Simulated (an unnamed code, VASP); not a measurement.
# Cross-check of SiTe2 between VASP and the unnamed code, part 2 of 2

One calculation is typed for both programs; each brings its own data sets. How far apart do they land? The cell is generated by rule, not measured, and may not be a known phase. The cell is taken from a series of runs on this material, whose earlier steps may have relaxed, scaled, displaced or heated it; both programs get it as it stands.

VASP 6.6.1 and the unnamed code.

So far. Step 2 (VASP: single point, r2SCAN, pair 1): The run ends at a pressure of -0.91 GPa, with forces up to 0.13 eV/Å. Step 3 (unnamed code: single point, r2SCAN, pair 1): The run ends at a pressure of -0.94 GPa, with forces up to 0.13 eV/Å.

The structure was built from a prototype and need not be the compound's stable phase.

### Step 5. The unnamed code: single point, r2SCAN, pair 2

Level of this step: the unnamed code beside VASP: Kohn-Sham DFT, plane waves, r2SCAN (unnamed code).

A single point takes one fixed geometry, so differences don't come from the geometry; what else differs is listed under the comparison.

The cell is taken from a series of runs on this material, whose earlier steps may have relaxed, scaled, displaced or heated it; both programs get it as it stands.

input.yaml

```yaml
crystal:
  lattice:
    - [6.4836180842, 0.0, 0.0]
    - [0.0, 6.4836180842, 0.0]
    - [0.0, 0.0, 4.0218749053]
  atoms:
    - { symbol: Si, position: [0.0, 0.0, 0.0] }
    - { symbol: Si, position: [0.5, 0.5, 0.5] }
    - { symbol: Te, position: [0.3510843055, 0.2529298345, 0.0] }
    - { symbol: Te, position: [0.6489156945, 0.7470701655, 0.0] }
    - { symbol: Te, position: [0.8510843055, 0.2470701655, 0.5] }
    - { symbol: Te, position: [0.1489156945, 0.7529298345, 0.5] }
kpoints:
  mp_grid: { grid: [6, 6, 12] }
hamiltonian:
  xc: r2scan
scf:
  occupations: { method: methfessel_paxton, width: 0.2 }
output:
  forces: true
  stress: true
  eigenvalues: true
```

Launch:

```bash
> dft run input.yaml --threads 8 --pin off --max-ram 14336MiB --backend cpu --events-out ev --progress --plain --runs-dir out
```

Numbers of over 12 decimals in the logs are rounded to 6 here.

Output:

```text
[...]
Crystal: 6 atoms, lattice volume = 169.069 Å³
Basis set: ecut = 500 eV, 4307 PW (Γ), exchange–correlation on 192×192×120 points (64 copies of the dense FFT grid, shifted against one another)
Bands: 44, of which v1, the nominal top of the filled ones, is band 36 counted from 1 (35 counted from 0)
Symmetry: 8 space group operations
[...]
k-points: 112 of 432
[...]
k-point 0: bands = [... 32 lower, 7.3040, 7.7773, 8.1341, 8.9148, 8.9463, 9.1133, 10.4434, 10.5999, ... 4 higher]
  k-point 1: bands = [... 32 lower, 7.3167, 7.8272, 8.3317, 8.9028, 8.9986, 9.3291, 10.7919, 10.8903, ... 4 higher]
  k-point 2: bands = [... 32 lower, 6.4687, 8.1890, 8.4056, 8.5912, 8.7959, 10.2042, 11.0493, 11.3642, ... 4 higher]
  k-point 111: bands = [... 32 lower, 7.0435, 7.0435, 7.9709, 7.9709, 8.1716, 8.1716, 11.0445, 11.0445, ... 4 higher]
[key lines of the parts left out:]
SCF converged after 7 iterations
Free energy (F): -29255.981960 eV
Fermi energy:    8.424468 eV
P = ⅓ Tr σ = -1.5801 GPa (-15.801 kbar)
```

Wall time 22 s (8 threads of Arm Neoverse N1, shared host); peak memory 1.5 GiB.

The run ends at a pressure of -1.58 GPa, with forces up to 0.096 eV/Å.

### Step 6. VASP: single point, r2SCAN, pair 2

The same cell, functional, mesh and smearing now go to VASP, with its own data sets.

INCAR

```
SYSTEM = SiTe2
PREC = Accurate
ENCUT = 550
EDIFF = 1E-06
NELM = 120
ISMEAR = 1
SIGMA = 0.2
LREAL = .FALSE.
ALGO = Normal
METAGGA = R2SCAN
LASPH = .TRUE.
NBANDS = 22
LORBIT = 11
LWAVE = .FALSE.
LCHARG = .FALSE.
ISIF = 2
GGA_COMPAT = .FALSE.
LMIXTAU = .TRUE.
KPAR = 2
```

POSCAR

```
SiTe2
1.0
    6.4836180842      0.0000000000      0.0000000000
    0.0000000000      6.4836180842      0.0000000000
    0.0000000000      0.0000000000      4.0218749053
Si Te
2 4
Direct
    0.0000000000      0.0000000000      0.0000000000
    0.5000000000      0.5000000000      0.5000000000
    0.3510843055      0.2529298345      0.0000000000
    0.6489156945      0.7470701655      0.0000000000
    0.8510843055      0.2470701655      0.5000000000
    0.1489156945      0.7529298345      0.5000000000
```

KPOINTS

```
Automatic mesh
0
Gamma
6 6 12
0 0 0
```

The projector-augmented-wave data sets are Si and Te (PBE family, release 64).

Launch:

```bash
> mpirun -np 2 vasp_std
```

Output:

```text
[banner, memory and clock lines left out]
running    2 mpi-ranks, on    1 nodes
[...]
[... a notice as in an earlier step ...]

 LDA part: xc-table for (None), standard interpolation
 POSCAR, INCAR and KPOINTS ok, starting setup
[...]
entering main loop
       N       E                     dE             d eps       ncg     rms          rms(c)
DAV:   1     0.403877071748E+02    0.40388E+02   -0.12575E+04  4928   0.126E+03
DAV:   2    -0.112050140591E+03   -0.15244E+03   -0.14576E+03  6374   0.180E+02
DAV:   3    -0.122625153400E+03   -0.10575E+02   -0.10198E+02  6176   0.487E+01
DAV:   4    -0.122855667693E+03   -0.23051E+00   -0.22974E+00  6086   0.833E+00
[...]
DAV:  18    -0.117750512847E+03   -0.68123E-05   -0.36815E-06  4950   0.172E-02    0.912E-03
DAV:  19    -0.117750515185E+03   -0.23378E-05   -0.19254E-06  3364   0.115E-02    0.708E-03
DAV:  20    -0.117750515068E+03    0.11661E-06   -0.29536E-07  2884   0.373E-03
   1 F= -.11775052E+03 E0= -.11775046E+03  d E =-.166572E-03
```

Parts of OUTCAR (step 6):

```text
  Total       -1.6269651     -1.1133802     -2.1911194     -0.0000000      0.0000000      0.0000000
  in kB      -15.4179066    -10.5509281    -20.7641050     -0.0000000      0.0000000      0.0000000
  external PRESSURE =     -15.5776466 kB  Pullay stress =       0.0000000 kB

 POSITION                                       TOTAL-FORCE (eV/Angst)
 -----------------------------------------------------------------------------------
      0.00000      0.00000      0.00000         0.000000     -0.000000      0.000000
      3.24181      3.24181      2.01094         0.000000     -0.000000      0.000000
      2.27630      1.63990      0.00000         0.089139      0.028325      0.000000
      4.20732      4.84372      0.00000        -0.089139     -0.028325     -0.000000
      5.51811      1.60191      2.01094         0.089139     -0.028325      0.000000
      0.96551      4.88171      2.01094        -0.089139      0.028325     -0.000000
 -----------------------------------------------------------------------------------
    total drift:                                0.000000      0.000000     -0.000000

  FREE ENERGIE OF THE ION-ELECTRON SYSTEM (eV)
  ---------------------------------------------------
  free  energy   TOTEN  =      -117.7505150680 eV

  energy  without entropy=     -117.7503484959  energy(sigma->0) =     -117.75045954

[... 2 parts as in an earlier step ...]

[... 1 further part left out ...]
[key lines of the parts left out:]
E-fermi :   6.0724
```

The run ends at a pressure of -1.56 GPa, with forces up to 0.094 eV/Å.

### Step 7. Side by side

What differs besides the data sets and the points named for the pairs above, as far as they apply: the data sets hold 72 valence electrons in the unnamed code (on its default PAW (the set named soft_2) files) and 32 in VASP. Total energies have different zeros and are not compared.

The two programs side by side:

| quantity | unnamed code | VASP | difference |
| --- | --- | --- | --- |
| pressure (GPa) | -1.58 | -1.56 | -0.02 |

Forces (eV/Å; atoms numbered as in POSCAR):

| atom | unnamed code x, y, z | VASP x, y, z |
| --- | --- | --- |
| Si1 | 0.000, 0.000, 0.000 | 0.000, 0.000, 0.000 |
| Si2 | 0.000, 0.000, 0.000 | 0.000, 0.000, 0.000 |
| Te3 | 0.090, 0.033, 0.000 | 0.089, 0.028, 0.000 |
| Te4 | -0.090, -0.033, 0.000 | -0.089, -0.028, 0.000 |
| Te5 | 0.090, -0.033, 0.000 | 0.089, -0.028, 0.000 |
| Te6 | -0.090, 0.033, 0.000 | -0.089, 0.028, 0.000 |

The forces differ by 2.5 meV/Å r.m.s., which is 5.6 % of the r.m.s. force of 0.044 eV/Å (both taken over all components).

### Step 8. Summary of results

* r.m.s. force difference (single point, r2SCAN, pair 1): 2.1 meV/Å
* r.m.s. force difference (single point, r2SCAN, pair 2): 2.5 meV/Å

What this shows: The r.m.s. force difference is 2.5 meV/Å (single point, r2SCAN, pair 2), within the 12 meV/Å picked in this series as the mark of a large difference. The data sets hold unlike numbers of valence electrons (72 in the unnamed code and 32 in VASP), so part of the differences may come from the potentials. Such differences can come from data sets, numerical settings and the points named under the comparisons, not from the functional's error against experiment.

[Lines on the potential files, build, host, timing and source positions are cut from VASP's logs without a mark.]

[Logs are printed without paths, hosts, clocks, repeated set-up lines and the standing remarks that a program may print on its own settings, such as how far it seeks lower states.]

[Hosts, paths, dates, database ids (printed as entryN), source tags and the programs' standing remarks are cut or masked in the printed files.]

[VASP runs that did not converge can be left out without a line of their own.]
